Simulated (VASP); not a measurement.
A convergence study with VASP on MnF$_{2}$ (rutile): one setting is varied, all else stays as given below, so the limit is that of these other settings. The cell's lengths are 1 % over those of the tabulated start and one atom is moved, so it is off equilibrium.

```xyz
6
Lattice="4.9187 0.0000 0.0000 0.0000 4.9187 0.0000 0.0000 0.0000 3.3431" Properties=species:S:1:pos:R:3 pbc="T T T"
Mn     0.0000     0.0000     0.0000
Mn     2.4594     2.4594     1.6716
F      1.5002     1.5002     0.0000
F      3.9596     0.9591     1.6716
F      0.9591     3.9596     1.6716
F      3.4791     3.4185     0.0000
```
Starting moments (μB, in the order of the record's atoms Mn Mn F F F F): 5.0 -5.0 0.0 0.0 0.0 0.0.

The numbers are results of PBE GGA, VASP's PBE PAW potentials (set 64) (plane waves; VASP), not measurements. The tightest run used: 1000 eV cut-off, 5×5×7 Γ-centred mesh, Gaussian smearing of 0.050 eV, potentials Mn_pv F.

Gaps are read on the run's mesh, which can miss a band edge.

```
setting      E (eV/atom)  pressure (GPa)  largest force (eV/Å)  gap on the mesh (eV)  plane waves
-----------  -----------  --------------  --------------------  --------------------  -----------
ENCUT = 250      -6.7229         -147.64                 0.353                 2.250          745
ENCUT = 300      -6.6811          -64.00                 0.375                 2.205          962
ENCUT = 350      -6.6029          -26.18                 0.286                 2.174         1219
ENCUT = 400      -6.5824           -9.50                 0.297                 2.180         1486
ENCUT = 450      -6.5744           -2.56                 0.308                 2.181         1769
ENCUT = 500      -6.5723           -0.34                 0.307                 2.180         2068
```

**Question.** These are the cheaper rows. Estimate the results at ENCUT = 1000, and how far the last row shown lies from them.

**Answer.** 
```csv
quantity,tightest run,last row shown is off by
E (eV/atom),-6.5759,0.0036
pressure (GPa),0.18,-0.51
largest force (eV/Å),0.307,0.000
gap on the mesh (eV),2.183,-0.002
```

The compound is MnF2 in the rutile structure. The cell was not relaxed at this level, and one F atom is displaced from its ideal site.
